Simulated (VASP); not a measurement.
# Zr2CO2 in VASP: single point with PBEsol+D4

Aim: the single point of Zr2CO2 with PBEsol+D4.

Everything below comes from runs of VASP 6.6.1. Logs are shortened: lines on timing, memory, paths and dates and some standing lists are left out, and cuts for length are marked.

### Step 1. The cell of the first run

The cell holds a slab with vacuum, 5 atoms: a = 3.185 Å, b = 3.185 Å, c = 26.000 Å, α = 90.00°, β = 90.00°, γ = 120.00°.

### Step 2. Single point, PBEsol+D4

INCAR

```
SYSTEM = Zr2CO2
PREC = Accurate
ENCUT = 520
EDIFF = 1E-6
ISMEAR = 0
SIGMA = 0.04
LREAL = .FALSE.
LASPH = .TRUE.
NELM = 120
ALGO = Normal
ISIF = 2
LWAVE = .FALSE.
LCHARG = .FALSE.
LDIPOL = .TRUE.
IDIPOL = 3
DIPOL = 0.5 0.5 0.618
GGA = PS
IVDW = 13
NBANDS = 28
GGA_COMPAT = .FALSE.
NELMDL = -8
```

KPOINTS

```
regular mesh
0
G
  12 12 1
  0 0 0
```

POSCAR

```
Zr2CO2
1.0
    3.1854279809      0.0000000000      0.0000000000
   -1.5927139904      2.7586615534      0.0000000000
    0.0000000000      0.0000000000     26.0000000000
O Zr C
2 2 1
Direct
    0.3333333333      0.6666666667      0.5277729667
    0.6666666667      0.3333333333      0.7089922473
    0.6666666667      0.3333333333      0.5644360156
    0.3333333333      0.6666666667      0.6720862465
    0.0000000000      0.0000000000      0.6182451464
```

Potentials or basis: VASP PAW PBE potentials, release 64 (O, Zr_sv, C).

Started as:

```sh
$ cat potpaw_PBE.64/O/POTCAR potpaw_PBE.64/Zr_sv/POTCAR potpaw_PBE.64/C/POTCAR > POTCAR
$ mpirun -np 1 vasp_std > vasp.out
```

OUTCAR:

```text
SYSTEM = Zr2CO2
   PREC = Accurate
   ENCUT = 520
   EDIFF = 1E-6
   ISMEAR = 0
   LREAL = .FALSE.
   LASPH = .TRUE.
   NELM = 120
   ISIF = 2
   GGA = PS
   IVDW = 13
   NELMDL = -8

 ion  position               nearest neighbor table
   1  0.333  0.667  0.528-   3 2.07   3 2.07   3 2.07
   2  0.667  0.333  0.709-   4 2.07   4 2.07   4 2.07
   3  0.667  0.333  0.564-   1 2.07   1 2.07   1 2.07   5 2.31   5 2.31   5 2.31   4 3.35   4 3.35
                             4 3.35
   4  0.333  0.667  0.672-   2 2.07   2 2.07   2 2.07   5 2.31   5 2.31   5 2.31   3 3.35   3 3.35
                             3 3.35
   5  0.000  0.000  0.618-   3 2.31   3 2.31   3 2.31   4 2.31   4 2.31   4 2.31

  LATTYP: Found a hexagonal cell.
 ALAT       =     3.1854279809
 C/A-ratio  =     8.1621685236

  Lattice vectors:

 A1 = (   3.1854279809,   0.0000000000,   0.0000000000)
 A2 = (  -1.5927139904,   2.7586615534,   0.0000000000)
 A3 = (   0.0000000000,   0.0000000000,  26.0000000000)

Analysis of symmetry for initial positions (statically):
=====================================================================
 Subroutine PRICEL returns:
 Original cell was already a primitive cell.

 Routine SETGRP: Setting up the symmetry group for a
 hexagonal supercell.

 Subroutine GETGRP returns: Found  6 space group operations
 (whereof  6 operations were pure point group operations)
 out of a pool of 24 trial point group operations.

The static configuration has the point symmetry C_3v.

Analysis of symmetry for dynamics (positions and initial velocities):
=====================================================================
 Subroutine PRICEL returns:
 Original cell was already a primitive cell.

 Routine SETGRP: Setting up the symmetry group for a
 hexagonal supercell.

 Subroutine GETGRP returns: Found  6 space group operations
 (whereof  6 operations were pure point group operations)
 out of a pool of 24 trial point group operations.

The dynamic configuration has the point symmetry C_3v.

 Subroutine INISYM returns: Found  6 space group operations
 (whereof  6 operations are pure point group operations),
 and found     1 'primitive' translations

----------------------------------------------------------------------------------------

                                     Primitive cell

[... 96 lines left out ...]
   ISIF   =      2    stress and relaxation
   ISYM   =      2    0-nonsym 1-usesym 2-fastsym
   POTIM  = 0.5000    time-step for ionic-motion
   TEBEG  =    0.0;   TEEND  =   0.0 temperature during run
   PSTRESS=    0.0 pullay stress
   NELECT =      40.0000    total number of electrons
   NUPDOWN=      -1.0000    fix difference up-down
   EMIN   =  10.00;   EMAX   =-10.00  energy-range for DOS
   EFERMI =   0.00;   METHOD = LEGACY
   ISMEAR =     0;   SIGMA  =   0.04  broadening in eV -4-tet -1-fermi 0-gaus
   EFERMI_NEDOS =   21; number of points for ismear=-14 and -15
   IALGO  =     38    algorithm
   IMIX   =      4    mixing-type and parameters
     AMIX     =   0.40;   BMIX     =  1.00
     AMIX_MAG =   1.60;   BMIX_MAG =  1.00
  volume/ion in A,a.u.               =      45.70       308.37
  Fermi-wavevector in a.u.,A,eV,Ry     =   0.915830  1.730668 11.411819  0.838745
  Thomas-Fermi vector in A             =   2.040616
   LORBIT       =      0    0 simple, 1 ext, 2 COOP (PROOUT), +10 PAW based schemes
   GGA     = PS    functional components
   LHFCALC =     F    Hartree Fock is set to
   AEXX    =    0.0000 exact exchange contribution
   IVDW    =    13    specifies the selected vdW correction
   LEPSILON=     F    determine dielectric tensor
   LRPA    =     F    only Hartree local field effects (RPA)
 non-spin polarized calculation
 Gauss-broadening in eV      SIGMA  =   0.04
  energy-cutoff  :      520.00
  volume of cell :      228.48
 maximum number of plane-waves:      6195
 NGX is ok and might be reduce to    24
   NGX = 11   NGY = 11   NGZ = 97

 dipolmoment           0.000000      0.000000     -0.000000 electrons x Angstroem

 number of electron      39.9999991 magnetization

 dipolmoment           0.000000      0.000000      0.002371 electrons x Angstroem

 Free energy of the ion-electron system (eV)
  ---------------------------------------------------
  ext. energy  EPLUGINS =         0.00000000
  ---------------------------------------------------
  free energy    TOTEN  =       -49.40173352 eV

  energy without entropy =      -49.40173352  energy(sigma->0) =      -49.40173352

 E-fermi :  -1.5213     XC(G=0):  -3.5273

 val. band max:       -1.8377033964   @ k =   0.0000   0.0000   0.0000
 cond. band min:      -1.1534618422   @ k =   0.5000  -0.0000   0.0000
 fundamental gap:      0.6842415541
 Fermi energy:        -1.5213182083

 k-point     1 :       0.0000    0.0000    0.0000
  band No.  band energies     occupation
      1     -50.2959      2.00000
      2     -50.2483      2.00000
      3     -28.8528      2.00000
      4     -28.4396      2.00000
      5     -28.0193      2.00000
      6     -28.0193      2.00000
[... 578 lines left out ...]
     27       5.3674      0.00000
     28       5.3693      0.00000

------------------------ aborting loop because EDIFF is reached ----------------------------------------

 vacuum level on the upper side and lower side of the slab       (xc-potential included)         0.016        -0.032

  DFT-D4 for vdW energy calculation

  Edisp (eV):   -0.43831

  FORCE on cell =-STRESS in cart. coord.  units (eV):
  Direction    XX          YY          ZZ          XY          YZ          ZX
  --------------------------------------------------------------------------------------
  -------------------------------------------------------------------------------------
  Total       6.04778     6.04778     0.22087     0.00000     0.00000     0.00000
  in kB      42.40985    42.40985     1.54886     0.00000     0.00000     0.00000
  external pressure =       28.79 kB  Pullay stress =        0.00 kB

 VOLUME and BASIS-vectors are now :
 -----------------------------------------------------------------------------
  energy-cutoff  :      520.00
  volume of cell :      228.48
      direct lattice vectors                 reciprocal lattice vectors
     3.185427981  0.000000000  0.000000000     0.313929559  0.181247315  0.000000000
    -1.592713990  2.758661553  0.000000000     0.000000000  0.362494630  0.000000000
     0.000000000  0.000000000 26.000000000     0.000000000  0.000000000  0.038461538

 POSITION                                       TOTAL-FORCE (eV/Angst)
 -----------------------------------------------------------------------------------
     -0.00000      1.83911     13.72210        -0.000000     -0.000000     -0.139120
      1.59271      0.91955     18.43380        -0.000000      0.000000      0.041314
      1.59271      0.91955     14.67534         0.000000      0.000000      0.089017
     -0.00000      1.83911     17.47424         0.000000     -0.000000     -0.008623
      0.00000      0.00000     16.07437         0.000000     -0.000000      0.017412
 -----------------------------------------------------------------------------------
    total drift:                               -0.000000     -0.000000     -0.000732

  FREE ENERGIE OF THE ION-ELECTRON SYSTEM (eV)
  ---------------------------------------------------
  free  energy   TOTEN  =       -49.8400436143 eV

  energy  without entropy=      -49.8400436143  energy(sigma->0) =      -49.84004361

 vacuum level on the upper side and lower side of the slab         3.619         3.570
```

OSZICAR:

```text
N       E                     dE             d eps       ncg     rms          rms(c)
DAV:   1     0.402810957996E+03    0.40281E+03   -0.19690E+04  1240   0.120E+03
DAV:   2    -0.124671229982E+02   -0.41528E+03   -0.40578E+03  1348   0.348E+02
DAV:   3    -0.553353921684E+02   -0.42868E+02   -0.42483E+02  1544   0.101E+02
[... 18 lines left out ...]
DAV:  22    -0.494016692811E+02   -0.51509E-04   -0.23954E-06  1188   0.609E-03    0.160E-03
DAV:  23    -0.494017149530E+02   -0.45672E-04   -0.22738E-06  1176   0.455E-03    0.118E-03
DAV:  24    -0.494017278923E+02   -0.12939E-04   -0.41146E-07  1088   0.244E-03    0.599E-04
DAV:  25    -0.494017328315E+02   -0.49393E-05   -0.17286E-07   960   0.132E-03    0.303E-04
DAV:  26    -0.494017335223E+02   -0.69071E-06   -0.24751E-08   752   0.584E-04
   1 F= -.49840044E+02 E0= -.49840044E+02  d E =-.211694E-30
```

Wall time 3.1 min (1 thread of Intel Xeon (Emerald Rapids), shared host); peak memory 0.39 GiB.

What came out:

* Free energy: -49.8400 eV
* Largest force: 0.139 eV/Å
* Band gap on the k mesh: 0.68 eV (least direct gap 1.61 eV)
* Dispersion energy per atom: -0.088 eV

Forces on the atoms (eV/Å):
```
O    0.000  0.000 -0.139
O    0.000  0.000  0.041
Zr   0.000  0.000  0.089
Zr   0.000  0.000 -0.009
C    0.000  0.000  0.017
```

Levels at points of the mesh, in eV from the valence-band top:
| k point | band 16 | band 17 | band 18 | band 19 | band 20 | band 21 | band 22 | band 23 | band 24 | band 25 |
| --- | --- | --- | --- | --- | --- | --- | --- | --- | --- | --- |
| (0.00, 0.00, 0.00) | -4.79 | -4.60 | -1.44 | 0.00 | 0.00 | 1.97 | 1.97 | 2.22 | 3.37 | 3.37 |
| (0.50, 0.00, 0.00) | -3.75 | -3.69 | -3.06 | -1.52 | -0.93 | 0.68 | 3.02 | 4.47 | 4.89 | 4.91 |

Caveat: semilocal functionals underestimate gaps, and a narrow one can read as zero; the PAW data sets were made with another functional, which shifts forces and pressure a little.
